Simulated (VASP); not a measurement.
# CoSi2: structure and properties in VASP, part 5 of 8

Wanted: the relaxed cell of CoSi2 and its properties. The start is a cell from a database of measured crystal structures.

VASP 6.6.1, plane waves and PAW; the level of theory is named at each step.

Still holding for the runs below: This run allows spin, but its moments start at zero, where symmetry between the spins tends to hold them, although Co can carry a moment. Its electron count is odd, so without a moment it is a metal by construction. The k-mesh is coarse for a metal. A U on the itinerant d states of such a compound is hard to justify; it moves the bands at the Fermi level.

So far. Step 6 (Relaxing cell and atoms (PBE + U)): It ends with forces that vanish by symmetry and a pressure of -0.08 GPa. Step 7 (Second relaxation): It ends with forces that vanish by symmetry and a pressure of -0.09 GPa. The volume moved by under 0.01 %: the run met its threshold at the first step. The relaxed cell has a = 5.309 Å (conventional setting).

**8. Density, ELF and potential (PBE + U)**

Level of this step: PBE, DFT+U (Co d 4 eV), zero-moment start; plane waves and PAW (Co, Si) (VASP).

The relaxed cell gets a fresh self-consistent run, on a basis set for its own volume, to fix the density and to check the remaining stress.

INCAR

```
SYSTEM = CoSi2
PREC = Accurate
ENCUT = 400
EDIFF = 1E-06
NELM = 100
ISMEAR = 0
SIGMA = 0.05
LREAL = .FALSE.
ALGO = Normal
GGA = PE
NBANDS = 16
ISPIN = 2
MAGMOM = 0 -0 -0
LDAU = .TRUE.
LDAUTYPE = 2
LDAUL = 2 -1
LDAUU = 4 0
LDAUJ = 0 0
LDAUPRINT = 1
LASPH = .TRUE.
LMAXMIX = 4
LORBIT = 11
LWAVE = .FALSE.
LCHARG = .TRUE.
ISIF = 2
LELF = .TRUE.
LVHAR = .TRUE.
```

POSCAR

```
CoSi2
1.0
    0.0000000000      2.6544471679      2.6544471679
    2.6544471679      0.0000000000      2.6544471679
    2.6544471679      2.6544471679      0.0000000000
Co Si
1 2
Direct
    0.0000000000      0.0000000000      0.0000000000
    0.2500000000      0.2500000000      0.2500000000
    0.7500000000      0.7500000000      0.7500000000
```

KPOINTS

```
Automatic mesh
0
Gamma
6 6 6
0 0 0
```

Potentials, in the order of the species: Co and Si (PBE family, release 64).

Run with:

```console
$ mpirun -np 8 vasp_std
```

What it wrote:

```text
[banner, memory and clock lines left out]
running    8 mpi-ranks, on    1 nodes
 distrk:  each k-point on    8 cores,    1 groups
 distr:  one band on    1 cores,    8 groups

 POSCAR found type information on POSCAR CoSi
 POSCAR found :  2 types and       3 ions
 [... a notice as in an earlier step ...]

 LDA part: xc-table for (Slater+PW92), standard interpolation
 POSCAR, INCAR and KPOINTS ok, starting setup
 FFT: planning ... GRIDC
 FFT: planning ... GRID_SOFT
 FFT: planning ... GRID
 WAVECAR not read
 entering main loop
       N       E                     dE             d eps       ncg     rms          rms(c)
DAV:   1     0.557866326776E+02    0.55787E+02   -0.56465E+03  1056   0.819E+02
DAV:   2    -0.140260569342E+02   -0.69813E+02   -0.62595E+02  1144   0.182E+02
DAV:   3    -0.165447819234E+02   -0.25187E+01   -0.24861E+01  1352   0.400E+01
DAV:   4    -0.165847515153E+02   -0.39970E-01   -0.39962E-01  1160   0.483E+00
DAV:   5    -0.165859059066E+02   -0.11544E-02   -0.11544E-02  1344   0.855E-01    0.131E+01
DAV:   6    -0.178038245564E+02   -0.12179E+01   -0.10362E+01  1088   0.678E+01    0.107E+01
DAV:   7    -0.158838392781E+02    0.19200E+01   -0.50086E+00  1264   0.544E+01    0.430E+00
DAV:   8    -0.158204846757E+02    0.63355E-01   -0.29810E-01  1176   0.473E+00    0.754E-01
[... 1 cycle as in an earlier step ...]
DAV:  10    -0.158194045909E+02   -0.94790E-03   -0.29871E-03  1144   0.591E-01    0.162E-01
DAV:  11    -0.158193500196E+02    0.54571E-04   -0.24483E-04  1336   0.229E-01    0.395E-02
DAV:  12    -0.158193581040E+02   -0.80844E-05   -0.17529E-05  1096   0.357E-02    0.123E-02
DAV:  13    -0.158193579417E+02    0.16230E-06   -0.32379E-06  1208   0.160E-02
   1 F= -.15819358E+02 E0= -.15817793E+02  d E =-.313069E-02  mag=     0.0000
```

Wall time 13 s (8 MPI ranks of Intel Xeon Platinum 8259CL at 2.50GHz (Skylake/Cascade Lake), shared host); peak memory 0.83 GiB; 82 s of CPU time.

OUTCAR, selected parts (step 8):

```text
   NELECT =      17.0000    total number of electrons

atom =   1  type =  1  l = 2

 onsite density matrix

spin component  1

  0.7505  0.0000 -0.0000  0.0000 -0.0000
  0.0000  0.7505  0.0000  0.0000 -0.0000
 -0.0000  0.0000  0.8389 -0.0000  0.0000
  0.0000  0.0000 -0.0000  0.7505  0.0000
 -0.0000 -0.0000  0.0000  0.0000  0.8389

spin component  2

 occupancies and eigenvectors

  o =  0.7505  v =  1.0000  0.0000  0.0000  0.0000  0.0000  0.0000  0.0000  0.0000  0.0000  0.0000      0.0000  0.0000  0.0000  0.0000  0.0000  0.0000  0.0000  0.0000  0.0000  0.0000
  o =  0.7505  v =  0.0000 -0.0268 -0.0000  0.9996  0.0000  0.0000  0.0000  0.0000  0.0000  0.0000      0.0000  0.0000  0.0000  0.0000  0.0000  0.0000  0.0000  0.0000  0.0000  0.0000
  o =  0.7505  v =  0.0000 -0.9996 -0.0000 -0.0268 -0.0000  0.0000  0.0000  0.0000  0.0000  0.0000      0.0000  0.0000  0.0000  0.0000  0.0000  0.0000  0.0000  0.0000  0.0000  0.0000
  o =  0.7505  v =  0.0000  0.0000  0.0000  0.0000  0.0000  0.0000 -0.9876  0.0000 -0.1570  0.0000      0.0000  0.0000  0.0000  0.0000  0.0000  0.0000  0.0000  0.0000  0.0000  0.0000
  o =  0.7505  v =  0.0000  0.0000  0.0000  0.0000  0.0000  1.0000  0.0000  0.0000  0.0000  0.0000      0.0000  0.0000  0.0000  0.0000  0.0000  0.0000  0.0000  0.0000  0.0000  0.0000
  o =  0.7505  v =  0.0000  0.0000  0.0000  0.0000  0.0000  0.0000  0.1570 -0.0000 -0.9876  0.0000      0.0000  0.0000  0.0000  0.0000  0.0000  0.0000  0.0000  0.0000  0.0000  0.0000
  o =  0.8389  v =  0.0000  0.0000 -0.9885 -0.0000  0.1515  0.0000  0.0000  0.0000  0.0000  0.0000      0.0000  0.0000  0.0000  0.0000  0.0000  0.0000  0.0000  0.0000  0.0000  0.0000
  o =  0.8389  v =  0.0000 -0.0000  0.1515 -0.0000  0.9885  0.0000  0.0000  0.0000  0.0000  0.0000      0.0000  0.0000  0.0000  0.0000  0.0000  0.0000  0.0000  0.0000  0.0000  0.0000
  o =  0.8389  v =  0.0000  0.0000  0.0000  0.0000  0.0000  0.0000 -0.0000 -0.9997  0.0000 -0.0254      0.0000  0.0000  0.0000  0.0000  0.0000  0.0000  0.0000  0.0000  0.0000  0.0000
  o =  0.8389  v =  0.0000  0.0000  0.0000  0.0000  0.0000  0.0000  0.0000 -0.0254  0.0000  0.9997      0.0000  0.0000  0.0000  0.0000  0.0000  0.0000  0.0000  0.0000  0.0000  0.0000

 E-fermi :  10.4173

  Total       -0.0209574     -0.0209574     -0.0209574      0.0000000     -0.0000000      0.0000000
  in kB       -0.8976276     -0.8976276     -0.8976276      0.0000000     -0.0000000      0.0000000
  external PRESSURE =      -0.8976276 kB  Pullay stress =       0.0000000 kB

 POSITION                                       TOTAL-FORCE (eV/Angst)
 -----------------------------------------------------------------------------------
      0.00000      0.00000      0.00000        -0.000000      0.000000     -0.000000
      1.32722      1.32722      1.32722         0.000000      0.000000      0.000000
      3.98167      3.98167      3.98167        -0.000000     -0.000000     -0.000000
 -----------------------------------------------------------------------------------
    total drift:                               -0.000000      0.000000      0.000000

  FREE ENERGIE OF THE ION-ELECTRON SYSTEM (eV)
  ---------------------------------------------------
  free  energy   TOTEN  =       -15.8193579417 eV

  energy  without entropy=      -15.8162272517  energy(sigma->0) =      -15.81779260

[... 21 parts as in an earlier step ...]

[... 2 further parts left out ...]
```

With spin, VASP writes an ELF for each channel.

Numbers from this step:

```yaml
scf_cycles: 13
```

Valence electrons inside each PAW sphere by angular momentum. Sphere charges, by row:

```tsv
atom	s (e)	p (e)	d (e)	tot (e)
Co1	0.536	0.724	7.812	9.073
Si2	0.715	0.884	0	1.599
Si3	0.715	0.884	0	1.599
```

ELF of up spins in the ac plane of a cell with a along [110], b along [-110] and c along [001] of the cube at fractional y = 0.000, with atoms of Co and Si within 0.2 Å of it. It is the smooth field of the valence electrons, not physical close to the nuclei.

Values, 8 rows by 16 columns, each cell a mean:
```
0.06 0.20 0.51 0.67 0.66 0.59 0.30 0.08 0.06 0.20 0.51 0.67 0.66 0.59 0.30 0.08
0.27 0.46 0.66 0.37 0.26 0.60 0.56 0.30 0.27 0.46 0.66 0.37 0.26 0.60 0.56 0.30
0.18 0.32 0.42 0.32 0.31 0.41 0.38 0.21 0.18 0.32 0.42 0.32 0.31 0.41 0.38 0.21
0.03 0.11 0.35 0.60 0.64 0.45 0.17 0.04 0.03 0.11 0.35 0.60 0.64 0.45 0.17 0.04
0.05 0.14 0.37 0.58 0.62 0.45 0.20 0.07 0.05 0.14 0.37 0.58 0.62 0.45 0.20 0.07
0.23 0.39 0.47 0.26 0.19 0.40 0.46 0.27 0.23 0.39 0.47 0.26 0.19 0.40 0.46 0.27
0.23 0.41 0.66 0.48 0.38 0.67 0.52 0.26 0.23 0.41 0.66 0.48 0.38 0.67 0.52 0.26
0.02 0.15 0.44 0.65 0.67 0.54 0.24 0.04 0.02 0.15 0.44 0.65 0.67 0.54 0.24 0.04
```
Columns run along a (7.5 Å), rows up along c (5.3 Å), edges of the conventional cell, whose origin can differ from the input's. Atoms in or near the plane, at fractional coordinates: Co at (0.00, 0.00), Co at (0.50, 0.00), Si at (0.25, 0.25), Si at (0.75, 0.25), Si at (0.25, 0.75), Si at (0.75, 0.75).

Valence density in the ac plane of a cell with a along [110], b along [-110] and c along [001] of the cube at fractional y = 0.000, with atoms of Co and Si within 0.2 Å of it. It is the smooth field of the valence electrons, not physical close to the nuclei.

Ten steps, logarithmic in the rise over the least value, from '0' (-0.1 e/Å³) to '9' (8.2 e/Å³), each cell a mean:
```
985444445899644444469
754444444676544444456
444432344444444224444
333420243333343113433
223333333222333333332
222334332222233443322
222334332222223333222
222334332222223443222
223334333222233443322
233332333322333223332
334420344333343113433
544443444455444334445
874444445787544444457
985444445899744444479
```
Columns run along a (7.5 Å), rows up along c (5.3 Å), edges of the conventional cell, whose origin can differ from the input's. Atoms in or near the plane, at fractional coordinates: Co at (0.00, 0.00), Co at (0.50, 0.00), Si at (0.25, 0.25), Si at (0.75, 0.25), Si at (0.25, 0.75), Si at (0.75, 0.75).

Electrostatic potential energy in the ac plane of a cell with a along [110], b along [-110] and c along [001] of the cube at fractional y = 0.000, with atoms of Co and Si within 0.2 Å of it. With pseudopotentials it is smooth inside the atoms' cores, unlike the true potential.

Values in eV, 8 rows by 16 columns, each cell a mean:
```
-62 -21  -5 -11 -14  -6 -11 -50 -62 -21  -5 -11 -14  -6 -11 -50
 -3  -3 -20 -73 -85 -37  -5  -3  -3  -3 -20 -73 -85 -37  -5  -3
  2   0 -15 -58 -69 -28  -3   2   2   0 -15 -58 -69 -28  -3   2
  3   2  -1  -5  -6  -2   1   3   3   2  -1  -5  -6  -2   1   3
  3   2  -3 -11 -14  -5   1   3   3   2  -3 -11 -14  -5   1   3
  2  -1 -20 -73 -85 -37  -4   1   2  -1 -20 -73 -85 -37  -4   1
 -9  -5 -15 -58 -68 -28  -5  -7  -9  -5 -15 -58 -68 -28  -5  -7
-81 -29  -4  -5  -6  -4 -14 -67 -81 -29  -4  -5  -6  -4 -14 -67
```
Columns run along a (7.5 Å; values clipped at the 3rd and 97th percentile), rows up along c (5.3 Å), edges of the conventional cell, whose origin can differ from the input's. Atoms in or near the plane, at fractional coordinates: Co at (0.00, 0.00), Co at (0.50, 0.00), Si at (0.25, 0.25), Si at (0.75, 0.25), Si at (0.25, 0.75), Si at (0.75, 0.75).

In this run the pressure is -0.09 GPa, small enough to go on.

**9. Bands along the symmetry lines (PBE + U)**

Levels along the symmetry lines show where the bands peak and cross; KPOINTS_OPT computes them in the converged potential.

INCAR: that of step 8 with these lines changed.

```diff
@@ -10,3 +10,3 @@
 GGA = PE
-NBANDS = 16
+NBANDS = 23
 ISPIN = 2
@@ -23,5 +23,3 @@
 LWAVE = .FALSE.
-LCHARG = .TRUE.
-ISIF = 2
-LELF = .TRUE.
-LVHAR = .TRUE.
+LCHARG = .FALSE.
+KPAR = 8
```

POSCAR is that of step 8.

KPOINTS is that of step 8.

KPOINTS_OPT

```
Line mode
16
Line-mode
Reciprocal
  0.00000000   0.00000000   0.00000000 GAMMA
  0.50000000   0.00000000   0.50000000 X

  0.50000000   0.00000000   0.50000000 X
  0.50000000   0.25000000   0.75000000 W

  0.50000000   0.25000000   0.75000000 W
  0.37500000   0.37500000   0.75000000 K

  0.37500000   0.37500000   0.75000000 K
  0.00000000   0.00000000   0.00000000 GAMMA

  0.00000000   0.00000000   0.00000000 GAMMA
  0.50000000   0.50000000   0.50000000 L

  0.50000000   0.50000000   0.50000000 L
  0.62500000   0.25000000   0.62500000 U

  0.62500000   0.25000000   0.62500000 U
  0.50000000   0.25000000   0.75000000 W

  0.50000000   0.25000000   0.75000000 W
  0.50000000   0.50000000   0.50000000 L

  0.50000000   0.50000000   0.50000000 L
  0.37500000   0.37500000   0.75000000 K

  0.62500000   0.25000000   0.62500000 U
  0.50000000   0.00000000   0.50000000 X
```

Run with:

```console
$ mpirun -np 8 vasp_std
```

What it wrote:

```text
[... set-up lines as in an earlier step ...]
 entering main loop
       N       E                     dE             d eps       ncg     rms          rms(c)
DAV:   1     0.632231914091E+02    0.63223E+02   -0.52984E+03  1520   0.571E+02
DAV:   2    -0.122760172742E+02   -0.75499E+02   -0.65009E+02  1710   0.153E+02
DAV:   3    -0.165267346814E+02   -0.42507E+01   -0.41143E+01  1773   0.382E+01
DAV:   4    -0.165843928068E+02   -0.57658E-01   -0.57604E-01  1712   0.420E+00
DAV:   5    -0.165858935303E+02   -0.15007E-02   -0.15007E-02  1802   0.669E-01    0.131E+01
DAV:   6    -0.178243780137E+02   -0.12385E+01   -0.64724E+00  1703   0.472E+01    0.107E+01
DAV:   7    -0.158946774560E+02    0.19297E+01   -0.31548E+00  1724   0.375E+01    0.432E+00
DAV:   8    -0.158182951918E+02    0.76382E-01   -0.17769E-01  1852   0.351E+00    0.576E-01
DAV:   9    -0.158185110558E+02   -0.21586E-03   -0.91753E-03  2255   0.805E-01    0.365E-01
DAV:  10    -0.158193498912E+02   -0.83884E-03   -0.13268E-03  1701   0.301E-01    0.821E-02
DAV:  11    -0.158193500457E+02   -0.15445E-06   -0.93481E-05  2005   0.885E-02    0.238E-02
DAV:  12    -0.158193575518E+02   -0.75062E-05   -0.72569E-06  1685   0.187E-02    0.122E-02
DAV:  13    -0.158193581299E+02   -0.57807E-06   -0.24609E-06  1703   0.113E-02
   1 F= -.15819358E+02 E0= -.15817793E+02  d E =-.313073E-02  mag=     0.0000
 Start KPOINTS_OPT (optional k-point list driver)
k-point batch [1-16\160]
       N       E                     dE             ncg
DAV:   1     0.292026441039E+04   -0.15416E+04     1472
DAV:   2     0.176084433120E+04   -0.11594E+04     1738
DAV:   3     0.169752049401E+04   -0.63324E+02     1759
DAV:   4     0.169668345896E+04   -0.83704E+00     1728
DAV:   5     0.169666081822E+04   -0.22641E-01     1755
DAV:   6     0.169665965394E+04   -0.11643E-02     2125
DAV:   7     0.169665963900E+04   -0.14947E-04     1744
DAV:   8     0.169665963827E+04   -0.72349E-06     1282
[...]
k-point batch [145-160\160]
       N       E                     dE             ncg
DAV:   1     0.272719459924E+04   -0.65963E+04     1496
DAV:   2     0.159189500309E+04   -0.11353E+04     1724
DAV:   3     0.153032513083E+04   -0.61570E+02     1720
DAV:   4     0.152945428099E+04   -0.87085E+00     1836
DAV:   5     0.152942988807E+04   -0.24393E-01     1768
DAV:   6     0.152942856299E+04   -0.13251E-02     2081
DAV:   7     0.152942854988E+04   -0.13105E-04     1849
DAV:   8     0.152942854914E+04   -0.73782E-06     1377
```

The job ended after 24 s (8 MPI ranks; peak memory 1.3 GiB; 2.5 min of CPU time).

OUTCAR, selected parts (step 9):

```text
   k-points           NKPTS =     16   k-points in BZ     NKDIM =     16   number of bands    NBANDS=     23

   NELECT =      17.0000    total number of electrons

atom =   1  type =  1  l = 2

 onsite density matrix

spin component  1

  0.7505  0.0000  0.0000  0.0000 -0.0000
  0.0000  0.7505 -0.0000  0.0000 -0.0000
  0.0000 -0.0000  0.8388  0.0000 -0.0000
  0.0000  0.0000  0.0000  0.7505 -0.0000
 -0.0000 -0.0000 -0.0000 -0.0000  0.8388

spin component  2

 occupancies and eigenvectors

  o =  0.7505  v =  0.0000 -0.9968 -0.0000  0.0796 -0.0000  0.0000  0.0000  0.0000  0.0000  0.0000      0.0000  0.0000  0.0000  0.0000  0.0000  0.0000  0.0000  0.0000  0.0000  0.0000
  o =  0.7505  v =  0.0000 -0.0796  0.0000 -0.9968 -0.0000  0.0000  0.0000  0.0000  0.0000  0.0000      0.0000  0.0000  0.0000  0.0000  0.0000  0.0000  0.0000  0.0000  0.0000  0.0000
  o =  0.7505  v =  1.0000  0.0000  0.0000  0.0000  0.0000  0.0000  0.0000  0.0000  0.0000  0.0000      0.0000  0.0000  0.0000  0.0000  0.0000  0.0000  0.0000  0.0000  0.0000  0.0000
  o =  0.7505  v =  0.0000  0.0000  0.0000  0.0000  0.0000  0.0000  0.8508 -0.0000 -0.5255  0.0000      0.0000  0.0000  0.0000  0.0000  0.0000  0.0000  0.0000  0.0000  0.0000  0.0000
  o =  0.7505  v =  0.0000  0.0000  0.0000  0.0000  0.0000  1.0000  0.0000  0.0000  0.0000  0.0000      0.0000  0.0000  0.0000  0.0000  0.0000  0.0000  0.0000  0.0000  0.0000  0.0000
  o =  0.7505  v =  0.0000  0.0000  0.0000  0.0000  0.0000  0.0000 -0.5255 -0.0000 -0.8508 -0.0000      0.0000  0.0000  0.0000  0.0000  0.0000  0.0000  0.0000  0.0000  0.0000  0.0000
  o =  0.8388  v =  0.0000  0.0000  0.0000  0.0000  0.0000  0.0000 -0.0000  0.4996 -0.0000  0.8662      0.0000  0.0000  0.0000  0.0000  0.0000  0.0000  0.0000  0.0000  0.0000  0.0000
  o =  0.8388  v =  0.0000  0.0000  0.0000  0.0000  0.0000  0.0000  0.0000  0.8662 -0.0000 -0.4996      0.0000  0.0000  0.0000  0.0000  0.0000  0.0000  0.0000  0.0000  0.0000  0.0000
  o =  0.8388  v =  0.0000  0.0000  0.3382  0.0000 -0.9411  0.0000  0.0000  0.0000  0.0000  0.0000      0.0000  0.0000  0.0000  0.0000  0.0000  0.0000  0.0000  0.0000  0.0000  0.0000
  o =  0.8388  v =  0.0000 -0.0000  0.9411  0.0000  0.3382  0.0000  0.0000  0.0000  0.0000  0.0000      0.0000  0.0000  0.0000  0.0000  0.0000  0.0000  0.0000  0.0000  0.0000  0.0000

 E-fermi :  10.4174

 spin component 1
 k-point     1 :       0.0000    0.0000    0.0000
  band No.  band energies     occupation
    ...
      2       5.9855      1.00000
      3       5.9855      1.00000
      4       5.9855      1.00000
      5       7.8595      1.00000
      6       7.8595      1.00000
      7      11.3911      0.00000
      8      13.8058      0.00000
      9      13.8058      0.00000
     10      13.8058      0.00000
     11      13.9790      0.00000
    ...

 k-point     2 :       0.1667    0.0000    0.0000
  band No.  band energies     occupation
    ...
      2       5.1063      1.00000
      3       6.1314      1.00000
      4       6.1314      1.00000
      5       7.7758      1.00000
      6       7.7758      1.00000
      7      10.5232      0.00139
      8      12.3877      0.00000
      9      12.3877      0.00000
     10      12.3905      0.00000
     11      14.7601      0.00000
    ...

  Total       -0.0284616     -0.0284616     -0.0284616     -0.0000000     -0.0000000     -0.0000000
  in kB       -1.2190411     -1.2190411     -1.2190411     -0.0000000     -0.0000000     -0.0000000
  external PRESSURE =      -1.2190411 kB  Pullay stress =       0.0000000 kB

 POSITION                                       TOTAL-FORCE (eV/Angst)
 -----------------------------------------------------------------------------------
      0.00000      0.00000      0.00000         0.000000     -0.000000      0.000000
      1.32722      1.32722      1.32722        -0.000000     -0.000000     -0.000000
      3.98167      3.98167      3.98167         0.000000      0.000000      0.000000
 -----------------------------------------------------------------------------------
    total drift:                               -0.000000      0.000000      0.000000

  FREE ENERGIE OF THE ION-ELECTRON SYSTEM (eV)
  ---------------------------------------------------
  free  energy   TOTEN  =       -15.8193581299 eV

  energy  without entropy=      -15.8162273995  energy(sigma->0) =      -15.81779276

 magnetization (x)
# of ion       s       p       d       tot
------------------------------------------
    1        0.000   0.000   0.000   0.000
    2        0.000   0.000   0.000   0.000
    3        0.000   0.000   0.000   0.000
--------------------------------------------------
tot          0.000   0.000   0.000   0.000

[... 8 parts as in an earlier step ...]

[... 10 further parts left out ...]
```

This step gave:

```
bands    : 23
pressure : -0.1219 GPa
```

Both spin channels agree. Electronic bands along the path, in eV, zero at the Fermi level; # counts the bands kept:

```tsv
point	#6	#7	#8	#9	#10	#11	#12	#13
Γ	-2.56	0.97	3.39	3.39	3.39	3.56	3.56	3.56
0.47 of the way	-2.31	-0.22	-0.22	-0.02	1.37	3.21	5.98	6.95
X	-2.33	-2.30	-2.30	-1.99	1.51	2.77	8.56	9.76
0.47 of the way	-2.34	-2.30	-2.08	-1.55	1.95	3.56	6.41	9.73
W	-2.57	-2.30	-2.06	-1.16	3.66	3.66	5.82	6.69
0.47 of the way	-2.55	-2.17	-1.94	-1.23	2.54	4.80	5.23	7.94
K	-2.58	-2.08	-1.69	-1.45	1.88	4.97	5.86	7.79
0.47 of the way	-2.30	-1.84	-0.79	0.99	2.88	3.82	3.91	6.18
Γ	-2.56	0.97	3.39	3.39	3.39	3.56	3.56	3.56
0.47 of the way	-2.66	-0.80	1.36	1.36	2.33	3.94	3.94	4.78
L	-2.17	-2.17	-0.45	-0.45	2.73	3.29	3.29	4.54
0.53 of the way	-2.43	-2.14	-1.25	-0.90	2.07	4.40	5.54	7.01
U	-2.58	-2.08	-1.69	-1.45	1.88	4.97	5.86	7.79
0.53 of the way	-2.55	-2.17	-1.94	-1.23	2.54	4.80	5.23	7.94
W	-2.57	-2.30	-2.06	-1.16	3.66	3.66	5.82	6.69
0.47 of the way	-2.41	-2.21	-1.41	-0.94	2.62	3.62	6.73	7.34
L	-2.17	-2.17	-0.45	-0.45	2.73	3.29	3.29	4.54
0.53 of the way	-2.43	-2.14	-1.25	-0.90	2.07	4.40	5.54	7.01
K	-2.58	-2.08	-1.69	-1.45	1.88	4.97	5.86	7.79
jump to U	-2.58	-2.08	-1.69	-1.45	1.88	4.97	5.86	7.79
0.53 of the way	-2.36	-2.26	-1.97	-1.87	1.67	3.21	7.35	9.19
X	-2.33	-2.30	-2.30	-1.99	1.51	2.77	8.56	9.76
```

Of the projections kept (Co, Si), the largest for each band there; the rest of the weight can lie on other orbitals:

```tsv
point	#6	#7	#8	#9	#10	#11	#12	#13
Γ	Co 1.00	Si 1.00	Co 0.66	Co 0.66	Co 0.66	Co 0.92	Co 0.92	Co 0.92
X	Co 0.98	Co 0.96	Co 0.96	Co 1.00	Co 0.79	Co 0.99	-	Si 0.82
W	Co 0.86	Co 0.96	Co 1.00	Co 0.93	Si 0.51	Si 0.51	Co 0.87	Co 0.81
K	Co 0.94	Co 0.95	Co 0.95	Co 0.89	Co 0.75	Co 0.77	Si 0.65	Si 0.83
Γ	Co 1.00	Si 1.00	Co 0.66	Co 0.66	Co 0.66	Co 0.92	Co 0.92	Co 0.92
L	Co 1.00	Co 1.00	Si 0.61	Si 0.61	Si 1.00	Co 0.69	Co 0.69	Co 0.54
```

There is no gap at this level.

Of the bands kept, 3 cross the Fermi level on this path.

(Part 5 of 8 ends here.)

[Lines on the potential files, build, host, timing and source positions are cut from VASP's logs without a mark.]

[Logs are printed without paths, hosts, clocks, repeated set-up lines and the standing remarks that a program may print on its own settings, such as how far it seeks lower states.]

[Hosts, paths, dates, database ids (printed as entryN), source tags and the programs' standing remarks are cut or masked in the printed files.]

[A measured line is paired with the nearest computed mode of its activity, which favours agreement.]

[In band tables of VASP the shares of atoms and orbitals are scaled to a sum of 1 inside the atoms' spheres.]
